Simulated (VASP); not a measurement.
Level of theory: r2SCAN meta-GGA, VASP's PBE PAW potentials (set 64) (plane waves; VASP).

VASP ran on this input.

INCAR:
```
SYSTEM = Na2CN2
PREC = Accurate; ENCUT = 520; LREAL = .False.
LASPH = .True.
EDIFF = 1E-7; NELM = 100; ALGO = Normal
LMIXTAU = .True.
ISMEAR = -5
METAGGA = R2SCAN
ISIF = 2
LWAVE = .False.; LCHARG = .False.; LORBIT = 11
NEDOS = 601
LEFG = .True.
```

POSCAR:
```
Na2CN2
1.0
  2.4937503605  -2.4720535885   0.0006772851
  2.4937503605   2.4720535885   0.0006772851
 -1.8612431852   0.0000000000   5.1883943633
Na C N
2 1 2
Cartesian
  0.3339070570  -0.0000000000   3.5858716428
  2.7923504788  -0.0000000000   1.6038772907
  0.0000000000   0.0000000000   0.0000000000
  0.3543690233  -0.0000000000   1.1848532958
  2.7718885125   0.0000000000   4.0048956377
```

File KPOINTS:
```
kpoints
0
Gamma
  7 7 5
0 0 0
```

**KPOINTS_OPT**
```
k-points along high-symmetry lines
8
Line-mode
Reciprocal
  0.000000   0.000000   0.000000 ! GAMMA
  0.000000   0.000000   0.500000 ! A

  0.000000   0.000000   0.500000 ! A
 -0.442768   0.442768   0.500000 ! I_2

 -0.557232  -0.442768   0.500000 ! I
 -0.500000  -0.500000   0.500000 ! M_2

 -0.500000  -0.500000   0.500000 ! M_2
  0.000000   0.000000   0.000000 ! GAMMA

  0.000000   0.000000   0.000000 ! GAMMA
 -0.500000   0.500000   0.000000 ! Y

 -0.500000   0.000000   0.500000 ! L_2
  0.000000   0.000000   0.000000 ! GAMMA

  0.000000   0.000000   0.000000 ! GAMMA
 -0.500000   0.000000   0.000000 ! V_2
```

POTCAR, in this order: Na_pv C N (PBE.64 set). Program: vasp_std.

**Question.** Predict the energy per atom (σ→0), band gap (over mesh and band path).

**Answer.** 
The energy per atom (σ→0) is -7672 meV/atom and the band gap (over mesh and band path) is 3.66 eV.

**OSZICAR**
```
...
DAV:  18    -0.383588215497E+02   -0.31604E-03   -0.14910E-04  2732   0.120E-01    0.239E-02
DAV:  19    -0.383589929867E+02   -0.17144E-03   -0.59819E-05  2694   0.850E-02    0.206E-02
DAV:  20    -0.383590180481E+02   -0.25061E-04   -0.17421E-05  2860   0.445E-02    0.109E-02
DAV:  21    -0.383590036118E+02    0.14436E-04   -0.19287E-05  3068   0.463E-02    0.393E-03
DAV:  22    -0.383590107614E+02   -0.71497E-05   -0.35604E-06  2836   0.197E-02    0.211E-03
DAV:  23    -0.383590108079E+02   -0.46450E-07   -0.61596E-07  3654   0.656E-03
   1 F= -.38359011E+02 E0= -.38359011E+02  d E =0.000000E+00
       N       E                     dE             ncg
```

The structure comes from a computed database's Na2CN2 entry (C2/m); how it stands against other phases isn't given here. It was relaxed first.
